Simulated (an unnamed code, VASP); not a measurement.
# AlP: VASP beside the unnamed code, part 2 of 2

One calculation is typed for both programs; each brings its own data sets. How far apart do they land? The cell is generated by rule, not measured, and may not be a known phase. The cell is taken from a series of runs on this material, whose earlier steps may have relaxed, scaled, displaced or heated it; both programs get it as it stands.

VASP 6.6.1 and the unnamed code.

So far: The starting structure; VASP: zone-centre phonons, PBE.

The structure was built from a prototype and need not be the compound's stable phase.

## 3. The unnamed code: zone-centre phonons, PBE

Level of this step: the unnamed code beside VASP: Kohn-Sham DFT, plane waves, PBE (unnamed code).

The unnamed code runs on its default PAW (the set named soft_2) files.

The same cell, functional, mesh and smearing now go to the unnamed code, which takes its cutoff from its data sets.

The input, input.yaml:

```yaml
crystal:
  lattice:
    - [3.1209647278, 0.0, 0.0]
    - [0.0, 3.1209647278, 0.0]
    - [0.0, 0.0, 3.1209647278]
  atoms:
    - { symbol: Al, position: [0.0, 0.0, 0.0] }
    - { symbol: P, position: [0.5, 0.5, 0.5] }
kpoints:
  mp_grid: { grid: [12, 12, 12] }
hamiltonian:
  xc: pbe
scf:
  occupations: { method: methfessel_paxton, width: 0.15 }
output:
  eigenvalues: true
phonons:
  method: dfpt
  qmesh: [4, 4, 4]
  temperatures: { t_max: 1000, t_step: 50 }
  qpath:
    path:
      - [[0.0, 0.0, 0.0], [0.0, 0.5, 0.0], [0.5, 0.5, 0.0], [0.0, 0.0, 0.0], [0.5, 0.5, 0.5], [0.0, 0.5, 0.0]]
      - [[0.5, 0.5, 0.5], [0.5, 0.5, 0.0]]
    npoints: 10
```

Command:

```sh
> dft run input.yaml --threads 4 --pin off --max-ram 7168MiB --backend cpu --events-out ev --progress --plain --runs-dir out
```

Numbers of over 12 decimals in the logs are rounded to 6 here.

Log:

```text
Engine: dft, aarch64-unknown-linux-gnu
Pseudopotentials: kind: paw
Pseudopotential: Al, paw, valence charge 3, recommended cutoff 420 eV (normal), Al.paw
Pseudopotential: P, paw, valence charge 5, recommended cutoff 420 eV (normal), P.paw
Functional definition: PBE
  parameter kappa = 0.804
  parameter beta = 0.066725
  exchange = pbe_x(kappa = kappa, mu = beta*pi^2/3)
  correlation = pbe_c(beta = beta)
Crystal: 2 atoms, lattice volume = 30.400 Å³
Basis set: ecut = 420 eV, 619 PW (Γ), exchange–correlation on 48×48×48 points (8 copies of the dense FFT grid, shifted against one another)
Bands: 8, of which v1, the nominal top of the filled ones, is band 4 counted from 1 (3 counted from 0)
Symmetry: 48 space group operations
k-points: 84 of 1728
Non-local potential: Al, projectors of the file, l = 0: 2, l = 1: 2, l = 2: 1
Non-local potential: P, projectors of the file, l = 0: 2, l = 1: 2, l = 2: 2
PAW form: soft (Blöchl's): semilocal exchange-correlation on the pseudo side does not see the compensation charge
PAW one-centre angular grid: Al, 110 points (default); XC on 64 Gauss nodes
PAW one-centre angular grid: P, 110 points (default); XC on 64 Gauss nodes
Initial density: superposition of atomic densities (neutral atoms: chi_scale 0, normalization atom), corrected by the library's trained network
Initial wavefunctions: pseudopotential atomic-orbital guess
Functional: x = pbe(κ = 0.804, μ = 0.219515), c = pbe(β = 0.066725)
SCF iter   1: F=—  HF=-1292.949522 eV  |F-HF|=—  |Δ(HF+E_count)|=         —  Δρ=2.95e-3  dr2=4.98e-3  ethr=1.77e-3  ⟨swp⟩=5.2  Hψ=5371  notcnv=0
preconditioner: auto → none  [metal: Δε(μ)=0.016 eV  Ē_g=10.137 eV  σ=0.150 eV  W_gap=0.09  n_scr=6 (ndim 8)  ℏωp=19.0 eV  f_vac=0.000  D(μ)=1.26/eV (n_scr^D=6)  sad-step TF]
SCF iter   2: F=—  HF=-1292.948152 eV  |F-HF|=—  |Δ(HF+E_count)|=   1.37e-3  S|Δr|=    0.00e0  Δρ=1.48e-3  dr2=1.26e-3  ethr=6.23e-5  ⟨swp⟩=1.1  Hψ=1357  notcnv=0
SCF iter   3: F=—  HF=-1292.947802 eV  |F-HF|=—  |Δ(HF+E_count)|=   3.50e-4  S|Δr|=    0.00e0  Δρ=1.83e-4  dr2=1.03e-5  ethr=1.57e-5  ⟨swp⟩=2.2  Hψ=959  notcnv=0
SCF iter   4: F=—  HF=-1292.947796 eV  |F-HF|=—  |Δ(HF+E_count)|=   5.76e-6  S|Δr|=    0.00e0  Δρ=4.01e-5  dr2=8.98e-7  ethr=1.29e-7  ⟨swp⟩=2.0  Hψ=990  notcnv=0
SCF iter   5: F=—  HF=-1292.947797 eV  |F-HF|=—  |Δ(HF+E_count)|=   7.57e-7  S|Δr|=    0.00e0  Δρ=4.67e-6  dr2=9.67e-9  ethr=1.12e-8  ⟨swp⟩=2.2  Hψ=973  notcnv=0
SCF iter   6: F=—  HF=-1292.947797 eV  |F-HF|=—  |Δ(HF+E_count)|=   1.46e-9  S|Δr|=    0.00e0  Δρ=7.14e-7  dr2=2.54e-10  ethr=1.21e-10  ⟨swp⟩=2.1  Hψ=963  notcnv=0
SCF iter   7: F=-1292.947797 eV  HF=-1292.947797 eV  |F-HF|=1.36e-12  |Δ(HF+E_count)|=  6.03e-11  S|Δr|=    0.00e0  Δρ=5.15e-8  dr2=1.53e-12  ethr=1.00e-12  ⟨swp⟩=7.0  Hψ=3658  notcnv=0
SCF 1 converged in 7 iterations: F = -1292.947797 eV  dr2 = 1.53e-12
  greatest PAW one-centre occupation: 0.820 electrons in one spin orbital (limit 2), on the P atom at site 1 (counted from 0), in its partial waves of l = 0
Initial density: read from a saved state, or passed on in memory by an earlier SCF of this step, an earlier step, the calling program or the single point that the run made first
iter 1 solved again at ethr=1.13e-7 eV; its pass at ethr=3.10e-3 eV (dr2=9.03e-6 eV) is discarded
SCF iter   1: F=—  HF=-1292.947797 eV  |F-HF|=—  |Δ(HF+E_count)|=         —  Δρ=1.04e-7  dr2=3.01e-12  ethr=1.13e-7  ⟨swp⟩=3.2  Hψ=7400  notcnv=0
eigensolver tolerance schedule: the retry pair's looser diagonalisation over-reported the residual by 3001074.71 of it (diagonalisation noise at an unbounded share of the residual, at the tolerance the schedule requests for it); recorded, not acted on — ethr = c·dr2/N_el stays at c = 1.0e-1
preconditioner: auto → none  [metal: Δε(μ)=0.056 eV  Ē_g=10.153 eV  σ=0.150 eV  W_gap=0.31  n_scr=6 (ndim 8)  ℏωp=19.0 eV  f_vac=0.000  D(μ)=1.30/eV (n_scr^D=6)]
SCF iter   2: F=—  HF=-1292.947797 eV  |F-HF|=—  |Δ(HF+E_count)|=   7.19e-7  S|Δr|=    0.00e0  Δρ=7.89e-8  dr2=2.60e-12  ethr=1.00e-12  ⟨swp⟩=6.2  Hψ=3352  notcnv=0
SCF iter   3: F=-1292.947797 eV  HF=-1292.947797 eV  |F-HF|=4.55e-13  |Δ(HF+E_count)|=  9.09e-13  S|Δr|=    0.00e0  Δρ=5.16e-8  dr2=9.22e-13  ethr=1.00e-12  ⟨swp⟩=1.0  Hψ=1695  notcnv=0
SCF 2 converged in 3 iterations: F = -1292.947797 eV  dr2 = 9.22e-13
phonons: the bands overlap, so this run is a metal and interpolates without the dipole-dipole term. If the crystal is really an insulator or semiconductor, its LO-TO splitting is missing
NSCF: frozen V_eff on 84 k-points
NSCF: frozen V_eff on 196 k-points
DFPT response loops at q = (0, 0, 0) (fractional): preconditioner auto → Kerker (q_TF=auto, 2.184 Å⁻¹) (partly filled bands, converged f_vac=0.000); β = 1.00, the filter's whole step (`scf.mixing.beta` (0.50) is not read by the response loops under this deck's `scf.mixing.preconditioner`; to damp them name `kerker` or `kerker_dos`, under which they read `scf.mixing.beta`, and type it under 1.00, their step now; both keys bind the ground state too); Broyden in place of MSR1
NSCF: frozen V_eff on 1176 k-points
DFPT response loops at q = (0, 0, 0.25) (fractional): mixed as the last ones told, above
NSCF: frozen V_eff on 686 k-points
DFPT response loops at q = (0, 0, -0.5) (fractional): mixed as the last ones told, above
NSCF: frozen V_eff on 2016 k-points
DFPT response loops at q = (0, 0.25, 0.25) (fractional): mixed as the last ones told, above
NSCF: frozen V_eff on 1176 k-points
DFPT response loops at q = (0, 0.25, -0.5) (fractional): mixed as the last ones told, above
NSCF: frozen V_eff on 686 k-points
DFPT response loops at q = (0, -0.5, -0.5) (fractional): mixed as the last ones told, above
NSCF: frozen V_eff on 1872 k-points
DFPT response loops at q = (0.25, 0.25, 0.25) (fractional): mixed as the last ones told, above
NSCF: frozen V_eff on 2016 k-points
DFPT response loops at q = (0.25, 0.25, -0.5) (fractional): mixed as the last ones told, above
NSCF: frozen V_eff on 1176 k-points
DFPT response loops at q = (0.25, -0.5, -0.5) (fractional): mixed as the last ones told, above
NSCF: frozen V_eff on 392 k-points
DFPT response loops at q = (-0.5, -0.5, -0.5) (fractional): mixed as the last ones told, above
SCF converged after 7 iterations
Stability not checked: this state was not tested for a lower state beside it, because cold or Methfessel-Paxton smearing, or corrected tetrahedra, fill the levels in a way that the test cannot read (fill_not_monotonic; see scf.lower_state_search)
Free energy (F): -1292.947797 eV
Harris-Foulkes:  -1292.947797 eV  (|F-HF|=1.36e-12)
Internal energy: -1292.946774 eV  (E = F + TS)
E sigma→0 (E₀):  -1292.947541 eV
Entropy (-TS):   -0.001023 eV (-0.511 meV/atom)
Fermi energy:    9.535147 eV
--- Per-component energies (eV) ---
  E_band       = 31.835490
  E_kinetic    = 93.640889
  E_local      = -24.239133  (includes V_loc(G=0)·N_el)
  E_nonlocal   = 43.697573
  E_hartree    = 10.082048
  E_xc         = -101.692439
  E_vxc        = -90.472730  (∫ρ·V_xc dr)
  E_paw        = -1036.391165  (= ΣΔE_a)
  E_vpaw       = -10.955212  (= ΣTr[D̂ρ^β])
  E_aug_tail   = 0.000001  (compensation charges beyond the density's cutoff)
  E_ewald      = -278.044548
  E_smearing   = -0.001023  (= −TS)
  E_closure    = 0.000000  (closes the sum)
  Σ components = -1292.947797   (vs F -1292.947797, Δ=0.00e0)
--- Band table (eV; the first three rows and the last of 84) ---
  k-point 0: bands = ["-4.6369", "8.7163", "8.7163", "8.7163", "10.5087", "12.3981", "12.3981", "21.3335"]
  k-point 1: bands = ["-4.5425", "7.5373", "8.7925", "8.7925", "10.9712", "12.5020", "13.3498", "20.2089"]
  k-point 2: bands = ["-4.2624", "5.7350", "9.0161", "9.0161", "11.4025", "12.8135", "15.3613", "18.6921"]
  k-point 83: bands = ["1.7856", "5.7034", "5.7034", "5.7034", "8.5530", "8.5530", "8.5530", "10.6227"]
--- Phonons (Γ-DFPT): 2 representative perturbations + reference (Σ response iterations 6) ---
  ASR residual: 1.880e-5 → 0.000e0 eV/Å²; symmetrization residual: 6.843e-7 eV/Å²
  ASR residual per site (eV/Å²): 1.76e-6 1.88e-5
  Γ frequencies (cm⁻¹): 0.00 0.00 0.00 151.81 151.81 151.81
--- Phonons (arbitrary-q DFPT): 10 irreducible q on the 4×4×4 mesh ---
  q = [0.0000, 0.0000, 0.0000] (star 1, of the zone-centre solve; hermiticity 1.12e-6, symmetrization 2.56e-14): -0.00 0.00 0.00 151.81 151.81 151.81
  q = [0.0000, 0.0000, 0.2500] (star 6, 4 solved perturbations in 1848 linear systems a pass and spin channel, the states on 588 of 1728 k-point pairs; hermiticity 4.11e-7, symmetrization 4.44e-14): -48.50 -48.50 110.77 127.61 127.61 164.88
  q = [0.0000, 0.0000, -0.5000] (star 3, 4 solved perturbations in 1078 linear systems a pass and spin channel, the states on 343 of 1728 k-point pairs; hermiticity 3.79e-14, symmetrization 2.06e-14): -136.25 -136.25 124.20 124.20 176.35 206.81
  q = [0.0000, 0.2500, 0.2500] (star 12, 4 solved perturbations in 3108 linear systems a pass and spin channel, the states on 1008 of 1728 k-point pairs; hermiticity 2.02e-7, symmetrization 5.64e-15): -73.08 48.66 85.17 109.81 178.25 188.79
  q = [0.0000, 0.2500, -0.5000] (star 12, 6 solved perturbations on 588 of 1728 k-point pairs; hermiticity 2.69e-8, symmetrization 2.59e-15): -230.52 -104.91 91.90 117.59 186.25 201.15
  q = [0.0000, -0.5000, -0.5000] (star 3, 4 solved perturbations in 1078 linear systems a pass and spin channel, the states on 343 of 1728 k-point pairs; hermiticity 1.51e-8, symmetrization 1.15e-14): -267.64 65.56 120.06 120.06 220.69 220.69
  q = [0.2500, 0.2500, 0.2500] (star 8, 2 solved perturbations on 936 of 1728 k-point pairs; hermiticity 1.29e-7, symmetrization 1.23e-14): -220.78 -75.53 -75.53 154.61 154.61 165.44
  q = [0.2500, 0.2500, -0.5000] (star 12, 4 solved perturbations in 3108 linear systems a pass and spin channel, the states on 1008 of 1728 k-point pairs; hermiticity 7.50e-8, symmetrization 1.70e-14): -130.38 -52.55 108.95 170.43 184.94 215.21
  q = [0.2500, -0.5000, -0.5000] (star 6, 4 solved perturbations in 1848 linear systems a pass and spin channel, the states on 588 of 1728 k-point pairs; hermiticity 4.90e-8, symmetrization 2.44e-14): -158.83 96.23 96.23 148.97 189.46 189.46
  q = [-0.5000, -0.5000, -0.5000] (star 1, 2 solved perturbations on 196 of 1728 k-point pairs; hermiticity 6.02e-14, symmetrization 1.12e-14): 222.11 222.11 222.11 226.60 226.60 226.60
  sum rule: each row above includes the acoustic sum rule's correction from the zone centre's row sums; it moved no ω² by more than (0.41 cm⁻¹)²
  mesh force constants: q→R imaginary residual 2.68e-18; ASR residual 1.880e-5 → 0.000e0 eV/Å²; symmetrization residual 1.776e-15 eV/Å²
  interpolated dispersion: 62 rows × 6 modes
  density of states and harmonic sums: on the 20×20×20 q-mesh, interpolated from the force constants of a 4×4×4 supercell (no non-analytic term)
  largest difference from the sums on the solved wave vectors: F 6.78e-2 eV, S 9.27e-5 and C_V 2.49e-5 eV/K
  zero-point energy: 0.039477 eV/cell   skipped modes (ω ≤ 0): 401, of them read as no rigid motion or as one in doubt: 398 (1.492e0 modes/cell left out, lowest -267.64 cm⁻¹)   left out of the sums: 2.49e-1 of the cell's modes: C_V's classical limit lies that fraction below 3 k_B per atom; for a crystal, a wire or a layer, F and S can be off by more, and a phonons.interpolated_qmesh denser along its periods is the remedy for the sampling
```

Elapsed: 71 s, on 4 threads of Arm Neoverse V2, shared host; peak memory 0.89 GiB.

The column dr2 measures how far the density is from self-consistency, as an energy; F and HF (Harris–Foulkes) agree once it is small.

## 4. Comparison

Known differences besides the potentials themselves: VASP's run holds the zone centre alone; the cutoff is 420 eV in the unnamed code and 500 eV in VASP. Total energies have different zeros and are not compared.

Both answers:

| quantity | unnamed code | VASP | difference |
| --- | --- | --- | --- |
| optical mode 1 to 3 (cm⁻¹) | 151.8 | 151.6 | +0.13 % |

Modes are paired by rising frequency, not by their patterns, so a pair may set unlike modes beside each other; they are those without the splitting of longitudinal modes.

## 5. Summary of results

* r.m.s. difference of the optical zone-centre modes, each program's sorted by frequency (zone-centre phonons, PBE): 0.20 cm⁻¹

In words: The r.m.s. difference of the optical zone-centre modes, each program's sorted by frequency is 0.20 cm⁻¹ (zone-centre phonons, PBE). Such differences can come from data sets, numerical settings and the points named under the comparisons, not from the functional's error against experiment.

[Lines on the potential files, build, host, timing and source positions are cut from VASP's logs without a mark.]

[Logs are printed without paths, hosts, clocks, repeated set-up lines and the standing remarks that a program may print on its own settings, such as how far it seeks lower states.]

[Hosts, paths, dates, database ids (printed as entryN), source tags and the programs' standing remarks are cut or masked in the printed files.]

[VASP runs that did not converge can be left out without a line of their own.]
